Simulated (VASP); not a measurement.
Computed with r2SCAN meta-GGA, VASP's PBE PAW potentials (set 64) (plane waves; VASP).

The input files of a VASP run:

File POSCAR:
```
WSe2
1.0
  1.6354512479  -2.8326843329   0.0000000000
  1.6354512479   2.8326843329   0.0000000000
  0.0000000000   0.0000000000  13.0221052415
W Se
2 4
Cartesian
  1.6354512479   0.9442299994   3.2555263104
  1.6354512479  -0.9442299994   9.7665789311
  1.6354512479   0.9442299994  11.4453068806
  1.6354512479  -0.9442299994   4.9342542599
  1.6354512479  -0.9442299994   1.5767983609
  1.6354512479   0.9442299994   8.0878509816
```

### INCAR
```
ALGO  =  Normal
EDIFF  =  1E-6
EDIFFG  =  -0.02
ENCUT  =  520
IBRION  =  2
ISIF  =  3
ISMEAR  =  0
LASPH  =  .TRUE.
LCHARG  =  .FALSE.
LMAXMIX  =  6
LMIXTAU  =  .TRUE.
LREAL  =  .FALSE.
LWAVE  =  .FALSE.
METAGGA  =  R2SCAN
NELM  =  100
NSW  =  60
PREC  =  Accurate
SIGMA  =  0.05
SYSTEM  =  WSe2
```

File KPOINTS:
```
kpoints
0
Gamma
7 7 2
```

POTCAR, in this order: W_sv Se (PBE.64 set). Program: vasp_std.

Output of the run:

OSZICAR:
```
...
DAV:   2    -0.163565015124E+03    0.34130E-01   -0.13717E-01  1121   0.237E+00    0.596E-01
DAV:   3    -0.163560662657E+03    0.43525E-02   -0.20348E-02  1161   0.967E-01    0.421E-01
DAV:   4    -0.163557669149E+03    0.29935E-02   -0.67605E-03  1209   0.510E-01    0.133E-01
DAV:   5    -0.163559951915E+03   -0.22828E-02   -0.50566E-03  1242   0.545E-01    0.608E-02
DAV:   6    -0.163560199398E+03   -0.24748E-03   -0.47368E-04  1250   0.141E-01    0.226E-02
DAV:   7    -0.163560254902E+03   -0.55504E-04   -0.87998E-05  1271   0.595E-02    0.626E-03
DAV:   8    -0.163560262783E+03   -0.78815E-05   -0.12020E-05  1128   0.289E-02    0.192E-03
DAV:   9    -0.163560264639E+03   -0.18557E-05   -0.43882E-06   915   0.181E-02    0.180E-03
DAV:  10    -0.163560265157E+03   -0.51792E-06   -0.63596E-07   629   0.658E-03
   4 F= -.16356027E+03 E0= -.16356027E+03  d E =-.148491E-01
       N       E                     dE             d eps       ncg     rms          rms(c)
DAV:   1    -0.163561812143E+03   -0.15475E-02   -0.62818E-02  1041   0.175E+00    0.198E-01
DAV:   2    -0.163560900578E+03    0.91157E-03   -0.34732E-03  1142   0.371E-01    0.949E-02
DAV:   3    -0.163560802924E+03    0.97653E-04   -0.51695E-04  1147   0.156E-01    0.680E-02
DAV:   4    -0.163560725680E+03    0.77244E-04   -0.20627E-04  1241   0.874E-02    0.200E-02
DAV:   5    -0.163560799765E+03   -0.74085E-04   -0.10398E-04  1268   0.742E-02    0.693E-03
DAV:   6    -0.163560802477E+03   -0.27118E-05   -0.61436E-06  1025   0.171E-02    0.394E-03
DAV:   7    -0.163560803661E+03   -0.11842E-05   -0.12600E-06   657   0.783E-03    0.968E-04
DAV:   8    -0.163560803871E+03   -0.20993E-06   -0.37560E-07   615   0.426E-03
   5 F= -.16356080E+03 E0= -.16356080E+03  d E =-.153879E-01
       N       E                     dE             d eps       ncg     rms          rms(c)
DAV:   1    -0.163578644189E+03   -0.17841E-01   -0.69215E-01   992   0.543E+00    0.695E-01
DAV:   2    -0.163568352215E+03    0.10292E-01   -0.76963E-02  1133   0.183E+00    0.315E-01
DAV:   3    -0.163567530309E+03    0.82191E-03   -0.43266E-03  1168   0.380E-01    0.180E-01
DAV:   4    -0.163566977214E+03    0.55309E-03   -0.15252E-03  1148   0.208E-01    0.815E-02
DAV:   5    -0.163567103066E+03   -0.12585E-03   -0.50588E-04  1055   0.179E-01    0.444E-02
DAV:   6    -0.163567192195E+03   -0.89129E-04   -0.40920E-04  1067   0.144E-01    0.149E-02
DAV:   7    -0.163567271331E+03   -0.79136E-04   -0.12781E-04  1074   0.849E-02    0.475E-03
DAV:   8    -0.163567287084E+03   -0.15753E-04   -0.12065E-05  1201   0.265E-02    0.194E-03
DAV:   9    -0.163567287478E+03   -0.39436E-06   -0.14434E-06   692   0.857E-03
   6 F= -.16356729E+03 E0= -.16356729E+03  d E =-.648361E-02
       N       E                     dE             d eps       ncg     rms          rms(c)
DAV:   1    -0.163681826665E+03   -0.11454E+00   -0.61791E+00   999   0.162E+01    0.211E+00
DAV:   2    -0.163592151338E+03    0.89675E-01   -0.71959E-01  1141   0.555E+00    0.948E-01
DAV:   3    -0.163583623924E+03    0.85274E-02   -0.40894E-02  1154   0.114E+00    0.547E-01
DAV:   4    -0.163578566796E+03    0.50571E-02   -0.14156E-02  1141   0.631E-01    0.248E-01
DAV:   5    -0.163579657573E+03   -0.10908E-02   -0.45234E-03  1048   0.522E-01    0.130E-01
DAV:   6    -0.163580414919E+03   -0.75735E-03   -0.40154E-03  1068   0.449E-01    0.453E-02
DAV:   7    -0.163581352071E+03   -0.93715E-03   -0.13945E-03  1061   0.279E-01    0.145E-02
DAV:   8    -0.163581504613E+03   -0.15254E-03   -0.13400E-04  1209   0.883E-02    0.632E-03
DAV:   9    -0.163581515543E+03   -0.10930E-04   -0.14420E-05  1011   0.268E-02    0.359E-03
DAV:  10    -0.163581519305E+03   -0.37625E-05   -0.24285E-06   832   0.118E-02    0.105E-03
DAV:  11    -0.163581520811E+03   -0.15063E-05   -0.76411E-07   601   0.708E-03    0.572E-04
DAV:  12    -0.163581521537E+03   -0.72529E-06   -0.16577E-07   538   0.359E-03
   7 F= -.16358152E+03 E0= -.16358152E+03  d E =-.207177E-01
       N       E                     dE             d eps       ncg     rms          rms(c)
DAV:   1    -0.163976172685E+03   -0.39465E+00   -0.24243E+01   999   0.321E+01    0.427E+00
DAV:   2    -0.163638594704E+03    0.33758E+00   -0.29377E+00  1172   0.112E+01    0.192E+00
DAV:   3    -0.163600599604E+03    0.37995E-01   -0.16455E-01  1163   0.226E+00    0.113E+00
DAV:   4    -0.163579875350E+03    0.20724E-01   -0.57258E-02  1133   0.122E+00    0.502E-01
DAV:   5    -0.163583492234E+03   -0.36169E-02   -0.17964E-02  1055   0.995E-01    0.256E-01
DAV:   6    -0.163586186925E+03   -0.26947E-02   -0.16409E-02  1075   0.900E-01    0.960E-02
DAV:   7    -0.163590560025E+03   -0.43731E-02   -0.67314E-03  1061   0.609E-01    0.342E-02
DAV:   8    -0.163591343437E+03   -0.78341E-03   -0.65808E-04  1174   0.194E-01    0.130E-02
DAV:   9    -0.163591419657E+03   -0.76220E-04   -0.72619E-05  1125   0.611E-02    0.924E-03
DAV:  10    -0.163591434550E+03   -0.14893E-04   -0.11352E-05  1074   0.240E-02    0.278E-03
DAV:  11    -0.163591450395E+03   -0.15845E-04   -0.51882E-06   948   0.176E-02    0.131E-03
DAV:  12    -0.163591453228E+03   -0.28333E-05   -0.86227E-07   713   0.794E-03    0.937E-04
DAV:  13    -0.163591452704E+03    0.52352E-06   -0.14516E-07   580   0.278E-03
   8 F= -.16359145E+03 E0= -.16359145E+03  d E =-.306488E-01
       N       E                     dE             d eps       ncg     rms          rms(c)
DAV:   1    -0.163851641563E+03   -0.26019E+00   -0.71139E+00  1063   0.226E+01    0.471E+00
DAV:   2    -0.163615386075E+03    0.23626E+00   -0.16467E+00  1199   0.820E+00    0.151E+00
DAV:   3    -0.163567764029E+03    0.47622E-01   -0.19762E-01  1191   0.199E+00    0.587E-01
DAV:   4    -0.163562578723E+03    0.51853E-02   -0.35394E-02  1083   0.114E+00    0.423E-01
DAV:   5    -0.163566516625E+03   -0.39379E-02   -0.10359E-02  1239   0.737E-01    0.226E-01
DAV:   6    -0.163572418510E+03   -0.59019E-02   -0.14416E-02  1102   0.737E-01    0.742E-02
DAV:   7    -0.163574242626E+03   -0.18241E-02   -0.31866E-03  1072   0.408E-01    0.379E-02
DAV:   8    -0.163575010945E+03   -0.76832E-03   -0.28614E-04  1083   0.130E-01    0.196E-02
DAV:   9    -0.163575196211E+03   -0.18527E-03   -0.10346E-04  1083   0.736E-02    0.633E-03
DAV:  10    -0.163575217845E+03   -0.21634E-04   -0.11637E-05  1149   0.253E-02    0.353E-03
DAV:  11    -0.163575230754E+03   -0.12909E-04   -0.32014E-06   904   0.134E-02    0.227E-03
DAV:  12    -0.163575241928E+03   -0.11174E-04   -0.45188E-06   892   0.162E-02    0.168E-03
DAV:  13    -0.163575241422E+03    0.50637E-06   -0.21688E-07   531   0.356E-03
   9 F= -.16357524E+03 E0= -.16357524E+03  d E =0.162113E-01
       N       E                     dE             d eps       ncg     rms          rms(c)
DAV:   1    -0.163757004025E+03   -0.18176E+00   -0.42973E+00  1048   0.174E+01    0.373E+00
DAV:   2    -0.163599570114E+03    0.15743E+00   -0.83176E-01  1130   0.607E+00    0.113E+00
DAV:   3    -0.163589621600E+03    0.99485E-02   -0.86137E-02  1140   0.146E+00    0.445E-01
DAV:   4    -0.163581585296E+03    0.80363E-02   -0.17306E-02  1083   0.844E-01    0.346E-01
DAV:   5    -0.163588609523E+03   -0.70242E-02   -0.53968E-03  1131   0.627E-01    0.183E-01
DAV:   6    -0.163591244915E+03   -0.26354E-02   -0.75635E-03  1064   0.594E-01    0.428E-02
DAV:   7    -0.163592357327E+03   -0.11124E-02   -0.15604E-03  1100   0.298E-01    0.253E-02
DAV:   8    -0.163592597281E+03   -0.23995E-03   -0.74812E-05  1160   0.666E-02    0.154E-02
DAV:   9    -0.163592738746E+03   -0.14146E-03   -0.65274E-05  1020   0.640E-02    0.471E-03
DAV:  10    -0.163592730976E+03    0.77697E-05   -0.85793E-06  1091   0.225E-02    0.294E-03
DAV:  11    -0.163592740171E+03   -0.91951E-05   -0.23326E-06   727   0.120E-02    0.175E-03
DAV:  12    -0.163592744702E+03   -0.45308E-05   -0.21620E-06   741   0.117E-02    0.508E-04
DAV:  13    -0.163592745553E+03   -0.85145E-06   -0.17812E-07   538   0.319E-03
  10 F= -.16359275E+03 E0= -.16359275E+03  d E =-.129285E-02
```

**OUTCAR**
```
------------------------ aborting loop because EDIFF is reached ----------------------------------------
  FORCE on cell =-STRESS in cart. coord.  units (eV):
  Direction    XX          YY          ZZ          XY          YZ          ZX
  --------------------------------------------------------------------------------------
  Total        0.0281057      0.0281057     -0.0400560      0.0000000     -0.0000000      0.0000000
  in kB        0.3458434      0.3458434     -0.4928923      0.0000000     -0.0000000      0.0000000
  external PRESSURE =       0.0662648 kB  Pullay stress =       0.0000000 kB
  volume of cell :      130.20
      direct lattice vectors                 reciprocal lattice vectors
     1.658401805 -2.872435850 -0.000000000     0.301495089 -0.174068291 -0.000000000
     1.658401805  2.872435850 -0.000000000     0.301495089  0.174068291  0.000000000
     0.000000000 -0.000000000 13.666458321     0.000000000  0.000000000  0.073171847
 POSITION                                       TOTAL-FORCE (eV/Angst)
 -----------------------------------------------------------------------------------
      1.65840      0.95748      3.41661        -0.000000      0.000000      0.000000
      1.65840     -0.95748     10.24984         0.000000     -0.000000      0.000000
      1.65840      0.95748     11.91375        -0.000000      0.000000     -0.013624
      1.65840     -0.95748      5.08052        -0.000000     -0.000000     -0.013624
      1.65840     -0.95748      1.75270         0.000000     -0.000000      0.013624
      1.65840      0.95748      8.58593         0.000000      0.000000      0.013624
 -----------------------------------------------------------------------------------
    total drift:                                0.000000      0.001082     -0.000034
  FREE ENERGIE OF THE ION-ELECTRON SYSTEM (eV)
  ---------------------------------------------------
  free  energy   TOTEN  =      -163.5927455532 eV

  energy  without entropy=     -163.5927455532  energy(sigma->0) =     -163.59274555

 reached required accuracy - stopping structural energy minimisation
```
(Selected blocks of OUTCAR.)

**CONTCAR**
```
WSe2
   1.00000000000000
     1.6584018048875864   -2.8724358503854890   -0.0000000000000000
     1.6584018048875864    2.8724358503854890   -0.0000000000000000
     0.0000000000000000   -0.0000000000000000   13.6664583209572168
  W               Se
     2     4
Direct
     0.3333330000000032    0.6666669999999968    0.2500000000000000
     0.6666669999999968    0.3333330000000032    0.7500000000000000
     0.3333330000000032    0.6666669999999968    0.8717513624160488
     0.6666669999999968    0.3333330000000032    0.3717513624160488
     0.6666669999999968    0.3333330000000032    0.1282486375839512
     0.3333330000000032    0.6666669999999968    0.6282486375839512
```

### OUTCAR
```
 val. band max:        5.2425463407   @ k =   0.0000   0.0000   0.0000

 cond. band min:       6.6750182800   @ k =   0.1429   0.1429   0.0000


 Fermi energy:         5.6725811486

 k-point     1 :       0.0000    0.0000    0.0000
  band No.  band energies     occupation
      1     -70.9965      2.00000
      2     -70.9965      2.00000
      3     -34.5713      2.00000
      4     -34.5713      2.00000
      5     -34.4710      2.00000
      6     -34.4709      2.00000
      7     -34.4709      2.00000
      8     -34.4709      2.00000
      9     -10.4305      2.00000
     10     -10.3100      2.00000
     11      -9.1240      2.00000
     12      -8.9126      2.00000
     13      -1.7532      2.00000
     14      -1.0530      2.00000
     15       1.9711      2.00000
     16       2.4670      2.00000
     17       2.4670      2.00000
     18       2.4753      2.00000
     19       2.4754      2.00000
     20       3.6231      2.00000
     21       3.6231      2.00000
     22       3.6485      2.00000
     23       3.6485      2.00000
     24       3.7680      2.00000
     25       4.3872      2.00000
     26       5.2425      2.00000
     27       8.0728      0.00000
     28       8.0729      0.00000
     29       8.0973      0.00000
     30       8.0973      0.00000
     31       8.2097      0.00000

 k-point     2 :       0.1429    0.0000    0.0000
  band No.  band energies     occupation
      1     -70.9945      2.00000
      2     -70.9945      2.00000
      3     -34.5629      2.00000
      4     -34.5628      2.00000
      5     -34.5146      2.00000
      6     -34.5146      2.00000
      7     -34.4812      2.00000
      8     -34.4812      2.00000
      9     -10.1245      2.00000
     10     -10.0056      2.00000
     11      -8.9675      2.00000
     12      -8.7724      2.00000
     13      -1.3685      2.00000
     14      -0.6734      2.00000
     15       1.6069      2.00000
     16       1.6301      2.00000
     17       1.6551      2.00000
...
```

Energy and stress use the plane-wave basis of the starting cell. Unless said otherwise, spin-orbit coupling is left out, though it shifts the bands of the heavy elements here.

The compound is WSe2 in the 2H layered structure. This run relaxes it. Symmetry was kept, so distortions that lower it aren't found. The start is the result of an earlier pass.
